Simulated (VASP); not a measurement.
These are PBEsol GGA, VASP's PBE PAW potentials (set 64) (plane waves; VASP) values and carry that method's errors.

A VASP calculation is set up with these files.

POSCAR:
```
NiSi
1
   -0.0000000000     2.5412485000     2.5412485000
    2.5412485000     0.0000000000     2.5412485000
    2.5412485000     2.5412485000     0.0000000000
Ni Si
1 1
Direct
  0.0000000000   0.0000000000   0.0000000000
  0.2500000000   0.2500000000   0.2500000000
```

### KPOINTS
```
k-points along high-symmetry lines
15
Line-mode
Reciprocal
  0.000000   0.000000   0.000000 ! GAMMA
 -0.500000  -0.500000  -0.000000 ! X

 -0.500000  -0.500000  -0.000000 ! X
 -0.375000  -0.375000   0.250000 ! U

 -0.375000   0.000000   0.375000 ! K
  0.000000   0.000000   0.000000 ! GAMMA

  0.000000   0.000000   0.000000 ! GAMMA
 -0.000000  -0.000000   0.500000 ! L

 -0.000000  -0.000000   0.500000 ! L
 -0.500000  -0.250000   0.250000 ! W

 -0.500000  -0.250000   0.250000 ! W
 -0.500000  -0.500000  -0.000000 ! X
```

**INCAR**
```
SYSTEM=NiSi
PREC=Accurate; ENCUT=400; LREAL=.FALSE.
LASPH=.TRUE.; ICHARG=11
EDIFF=1E-7; NELM=100; ALGO=Normal
LMAXMIX=4
ISMEAR=0; SIGMA=0.05
GGA=PS
LWAVE=.FALSE.; LCHARG=.FALSE.; LORBIT=11
```

POTCAR, in this order: Ni Si (PBE.64 set). Program: vasp_std. Read from the step before: CHGCAR.

Output

File OUTCAR:
```
 ion  position               nearest neighbor table
   1  0.000  0.000  0.000-   2 2.20   2 2.20   2 2.20   2 2.20
   2  0.250  0.250  0.250-   1 2.20   1 2.20   1 2.20   1 2.20
  LATTYP: Found a face centered cubic cell.
 ALAT       =     5.0824970000
 Subroutine PRICEL returns:
 Original cell was already a primitive cell.
 Subroutine GETGRP returns: Found 24 space group operations
The static configuration has the point symmetry T_d .
The dynamic configuration has the point symmetry T_d .
 Subroutine INISYM returns: Found 24 space group operations
   k-points           NKPTS =     90   k-points in BZ     NKDIM =     90   number of bands    NBANDS=     11
   number of dos      NEDOS =    301   number of ions     NIONS =      2
   total plane-waves  NPLWV =  13824
   dimension x,y,z NGX =    24 NGY =   24 NGZ =   24
   dimension x,y,z NGXF=    48 NGYF=   48 NGZF=   48
   ions per type =               1   1
   PREC   = accura    normal or accurate (medium, high low for compatibility)
   ISTART =      0    job   : 0-new  1-cont  2-samecut
   ICHARG =     11    charge: 1-file 2-atom 10-const
   ISPIN  =      1    spin polarized calculation?
   LNONCOLLINEAR =      F non collinear calculations
   LSORBIT =      F    spin-orbit coupling
   INIWAV =      1    electr: 0-lowe 1-rand  2-diag
   ENCUT  =  400.0 eV  29.40 Ry    5.42 a.u.   5.86  5.86  5.86*2*pi/ulx,y,z
   NELM   =    100;   NELMIN=  2; NELMDL= -5     # of ELM steps
   EDIFF  = 0.1E-06   stopping-criterion for ELM
   LREAL  =      F    real-space projection
   NLSPLINE    = F    spline interpolate recip. space projectors
   LMAXMIX     =    4 max onsite mixed and CHGCAR
   VOSKOWN=      0    Vosko Wilk Nusair interpolation
   EDIFFG = 0.1E-05   stopping-criterion for IOM
   NSW    =      0    number of steps for IOM
   NBLOCK =      1;   KBLOCK =      1    inner block; outer block
   IBRION =     -1    ionic relax: 0-MD 1-quasi-New 2-CG
   NFREE  =      0    steps in history (QN), initial steepest desc. (CG)
   ISIF   =      2    stress and relaxation
   ISYM   =      2    0-nonsym 1-usesym 2-fastsym
   TEIN   =    0.0    initial temperature
   TEBEG  =    0.0;   TEEND  =   0.0 temperature during run
   SMASS  =  -3.00    Nose mass-parameter (am)
   PSTRESS=    0.0 pullay stress
   NELECT =      14.0000    total number of electrons
   EFERMI =   0.00;   METHOD = LEGACY
   ISMEAR =     0;   SIGMA  =   0.05  broadening in eV -4-tet -1-fermi 0-gaus
   IALGO  =     38    algorithm
   LDIAG  =      T    sub-space diagonalisation (order eigenvalues)
   IMIX   =      4    mixing-type and parameters
     AMIX     =   0.40;   BMIX     =  1.00
     AMIX_MAG =   1.60;   BMIX_MAG =  1.00
     AMIN     =   0.10
   GGA     = PS    functional components
   VOSKOWN =     0    Vosko Wilk Nusair interpolation
   LHFCALC =     F    Hartree Fock is set to
   LHFONE  =     F    Hartree Fock one center treatment
   AEXX    =    0.0000 exact exchange contribution
   IVDW    =     0    specifies the selected vdW correction
   LEPSILON=     F    determine dielectric tensor
   LRPA    =     F    only Hartree local field effects (RPA)
  energy-cutoff  :      400.00
  volume of cell :       32.82
      direct lattice vectors                 reciprocal lattice vectors
     0.000000000  2.541248500  2.541248500    -0.196753682  0.196753682  0.196753682
     2.541248500  0.000000000  2.541248500     0.196753682 -0.196753682  0.196753682
     2.541248500  2.541248500  0.000000000     0.196753682  0.196753682 -0.196753682
 k-point     1 :   0.0000 0.0000 0.0000  plane waves:     609
 k-point     2 :  -0.0357-0.0357 0.0000  plane waves:     601
 k-point     3 :  -0.0714-0.0714 0.0000  plane waves:     589
 k-point     4 :  -0.1071-0.1071 0.0000  plane waves:     589
 k-point     5 :  -0.1429-0.1429 0.0000  plane waves:     585
 k-point     6 :  -0.1786-0.1786 0.0000  plane waves:     584
 k-point     7 :  -0.2143-0.2143 0.0000  plane waves:     584
 k-point     8 :  -0.2500-0.2500 0.0000  plane waves:     592
 k-point     9 :  -0.2857-0.2857 0.0000  plane waves:     592
 k-point    10 :  -0.3214-0.3214 0.0000  plane waves:     592
...
```

### OSZICAR
```
       N       E                     dE             d eps       ncg     rms          rms(c)
DAV:   1     0.453242039417E+02    0.45324E+02   -0.54856E+03  1980   0.109E+03
DAV:   2    -0.975911450056E+01   -0.55083E+02   -0.52080E+02  2019   0.204E+02
DAV:   3    -0.114657342412E+02   -0.17066E+01   -0.16788E+01  2290   0.432E+01
DAV:   4    -0.114934370414E+02   -0.27703E-01   -0.27685E-01  2356   0.541E+00
DAV:   5    -0.114941263769E+02   -0.68934E-03   -0.68931E-03  2330   0.820E-01
DAV:   6    -0.114941610657E+02   -0.34689E-04   -0.34688E-04  2806   0.155E-01
DAV:   7    -0.114941613752E+02   -0.30941E-06   -0.30967E-06  2357   0.115E-02
DAV:   8    -0.114941613913E+02   -0.16137E-07   -0.16128E-07  1754   0.168E-03
   1 F= -.11494161E+02 E0= -.11493747E+02  d E =-.829762E-03
```

File OUTCAR:
```
 val. band max:        6.1539962698   @ k =  -0.5000  -0.4107   0.0893

 cond. band min:       6.1819741000   @ k =  -0.3214  -0.1607   0.3393



 k-point     1 :       0.0000    0.0000    0.0000
  band No.  band energies     occupation
      1      -4.2985      2.00000
      2       2.9343      2.00000
      3       2.9343      2.00000
      4       2.9343      2.00000
      5       3.9951      2.00000
      6       3.9951      2.00000
      7      11.7132      0.00000
      8      11.7132      0.00000
      9      11.7132      0.00000
     10      13.1935      0.00000
     11      13.1935      0.00000

 k-point     2 :      -0.0357   -0.0357    0.0000
  band No.  band energies     occupation
      1      -4.2720      2.00000
      2       2.9232      2.00000
      3       2.9401      2.00000
      4       2.9401      2.00000
      5       3.9875      2.00000
      6       3.9987      2.00000
      7      11.4703      0.00000
      8      11.4703      0.00000
      9      11.5975      0.00000
     10      13.1168      0.00000
     11      13.4539      0.00000

 k-point     3 :      -0.0714   -0.0714    0.0000
  band No.  band energies     occupation
      1      -4.1925      2.00000
      2       2.8902      2.00000
      3       2.9572      2.00000
      4       2.9572      2.00000
      5       3.9648      2.00000
      6       4.0095      2.00000
      7      10.9776      0.00000
      8      10.9776      0.00000
      9      11.2915      0.00000
     10      12.9100      0.00000
     11      13.9989      0.00000

 k-point     4 :      -0.1071   -0.1071    0.0000
  band No.  band energies     occupation
      1      -4.0609      2.00000
      2       2.8360      2.00000
      3       2.9858      2.00000
      4       2.9858      2.00000
      5       3.9281      2.00000
      6       4.0269      2.00000
      7      10.4299      0.00000
      8      10.4299      0.00000
      9      10.8635      0.00000
     10      12.6231      0.00000
...
```

The density is held fixed in this step, so its total energy and stress have no physical meaning. The crystal is a metal in this run: band 7 is filled at some k-points and empty at others. The printed band maximum and minimum are only the highest filled and lowest empty levels on this path, not the edges of a gap.

The structure was generated: NiSi was put into the zinc blende type (F-43m), which need not be its known phase. It was relaxed first, which changed the volume by -18 %. The run is not spin-polarised, so no magnetic state was tried.
